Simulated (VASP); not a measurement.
# Settings for SiH₃Cl: polarisability of a molecule

SiH₃Cl, molecule in box, 5 atoms in the cell. PBE; PAW potentials Si, Cl, H (PBE set). VASP 6.6.1.

Wanted: along x, y and z of the box within 2 %.

Starting geometry: molecule relaxed first with the same functional.

POSCAR of the starting run:
```
SiH3Cl
1.0
   12.8000000000      0.0000000000      0.0000000000
    0.0000000000     12.8000000000      0.0000000000
    0.0000000000      0.0000000000     12.8000000000
Si Cl H
1 1 3
Direct
    0.4562899943      0.4657536229      0.5068222112
    0.6095227935      0.4239478656      0.5351667395
    0.3904772065      0.4259134474      0.5940268985
    0.4231691533      0.4182627701      0.4059731015
    0.4501843581      0.5817372299      0.5010389230
```

The series start from field step (eV/A): 0.05; vacuum between images (Å): 10; Cutoff ENCUT (eV): 340; PREC: Accurate; LREAL: .FALSE.. Each series keeps the choices made before it, and each single choice may use up half of a tolerance. Times cover all steps of a run.

## Field step (eV/A)

| Field step (eV/A) | Along x, y and z of the box, largest deviation against the largest value | Time (s) |
|---|---|---|
| 0.3 | 0.13 % | 200 |
| 0.2 | 0.048 % | 197 |
| 0.1 | 0.0095 % | 205 |
| 0.05 (reference) | 0 % | 176 |

## Vacuum between images (Å)

| Vacuum between images (Å) | Along x, y and z of the box, largest deviation against the largest value | Time (s) |
|---|---|---|
| 5 | 13 % | 34 |
| 7 | 5.4 % | 72 |
| 10 | 1.5 % | 200 |
| 13 (reference) | 0 % | 398 |

## Cutoff ENCUT (eV)

| Cutoff ENCUT (eV) | Along x, y and z of the box, largest deviation against the largest value | Time (s) |
|---|---|---|
| 260 | 0.25 % | 282 |
| 300 | 0.12 % | 324 |
| 340 | 0.052 % | 398 |
| 390 (reference) | 0 % | 582 |

## PREC

| PREC | Along x, y and z of the box, largest deviation against the largest value | Time (s) |
|---|---|---|
| Accurate | 0 % | 282 |
| Normal | 0.017 % | 115 |

## LREAL

| LREAL | Along x, y and z of the box, largest deviation against the largest value | Time (s) |
|---|---|---|
| .FALSE. | 0 % | 115 |
| Auto | 0 % | 110 |

## Question

The rows run from the loosest to the tightest (no order: PREC, LREAL). For each series: choose the loosest value from which every tighter one stays within half of the tolerance; where there is no order, keep the first row unless others stay within half of the tolerance and take at least 30 % less time, and then take the fastest.

## Answer

- field step (eV/A): 0.3
- vacuum between images (Å): 13, the tightest run, since the next looser one is off by more than half of the tolerance (convergence isn't shown beyond it)
- Cutoff ENCUT (eV): 260
- PREC: Normal
- LREAL: .FALSE.

## All choices together

| Input | Along x, y and z of the box, largest deviation against the largest value | Time (s) |
|---|---|---|
| program defaults, no LDIPOL (naive) | 100 % | 39 |
| chosen settings | 0.35 % | 115 |
| reference settings throughout | 0 % | 554 |

The chosen settings stay within the tolerance of the reference run, but the reference itself isn't shown to be converged in: vacuum between images (Å).

Values of the reference run: Along x, y and z of the box: 7.468, 6.128, 6.069 Å³.

## The input

INCAR.step1:
```
ALGO = Normal
DIPOL = 0.5 0.5 0.5
EDIFF = 1E-7
EFIELD = -0.3
ENCUT = 260
GGA = PE
IDIPOL = 1
ISMEAR = 0
ISYM = 0
LASPH = T
LCHARG = F
LDIPOL = T
LREAL = F
LWAVE = F
NELM = 120
PREC = Normal
SIGMA = 0.01
```

INCAR.step2, as INCAR.step1 but for:
```
- EFIELD = -0.3
+ EFIELD = 0.3
```

INCAR.step3, as INCAR.step2 but for:
```
- EFIELD = 0.3
- IDIPOL = 1
+ EFIELD = -0.3
+ IDIPOL = 2
```

INCAR.step4, as INCAR.step3 but for:
```
- EFIELD = -0.3
+ EFIELD = 0.3
```

INCAR.step5, as INCAR.step4 but for:
```
- EFIELD = 0.3
- IDIPOL = 2
+ EFIELD = -0.3
+ IDIPOL = 3
```

INCAR.step6, as INCAR.step5 but for:
```
- EFIELD = -0.3
+ EFIELD = 0.3
```

KPOINTS:
```
Automatic mesh
0
Gamma
  1 1 1
  0 0 0
```

POSCAR:
```
SiH3Cl
1.0
   15.8000000000      0.0000000000      0.0000000000
    0.0000000000     15.8000000000      0.0000000000
    0.0000000000      0.0000000000     15.8000000000
Si Cl H
1 1 3
Direct
    0.4645893625      0.4722560996      0.5055268547
    0.5887273264      0.4383881443      0.5284895105
    0.4112726736      0.4399805143      0.5761736899
    0.4377572888      0.4337824973      0.4238263101
    0.4596430242      0.5662175027      0.5008416592
```

Commands (each step's output is kept before the next begins):
```
cat potpaw_PBE.64/Si/POTCAR potpaw_PBE.64/Cl/POTCAR potpaw_PBE.64/H/POTCAR > POTCAR
cp INCAR.step1 INCAR
mpirun -np 4 vasp_gam > vasp.out
rm WAVECAR CHG
cp INCAR.step2 INCAR
mpirun -np 4 vasp_gam > vasp.out
rm WAVECAR CHG
cp INCAR.step3 INCAR
mpirun -np 4 vasp_gam > vasp.out
rm WAVECAR CHG
cp INCAR.step4 INCAR
mpirun -np 4 vasp_gam > vasp.out
rm WAVECAR CHG
cp INCAR.step5 INCAR
mpirun -np 4 vasp_gam > vasp.out
rm WAVECAR CHG
cp INCAR.step6 INCAR
mpirun -np 4 vasp_gam > vasp.out
```

The chosen input took VASP 6.6.1 115 s on 4 cores (Intel Xeon 6975P-C (Granite Rapids)), a shared host.
